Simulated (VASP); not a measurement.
A periodic (110) film of InP (zinc blende) under biaxial in-plane strain, normal axis and ions relaxed with LDA. Gaps from mBJ in VASP (PAW), over mesh and path in the film cell's folded zone.

Unless said otherwise, spin-orbit coupling is left out, though it shifts the bands of the heavy elements here.

```csv
strain (%),gap (eV)
-1,1.778
+0,1.745
+1,1.616
```

Problem. Take the slope on the side of tension and predict the gap at +2 %.

Solution. The slope is -0.129 eV per cent, which gives 1.745 + (-0.129)(+2) = 1.49 eV. The run gave 1.46 eV, -0.03 eV from the line.

Runs of the series that failed, ran out of time, didn't relax or are held back are left out.

The compound is InP in the zinc blende structure.
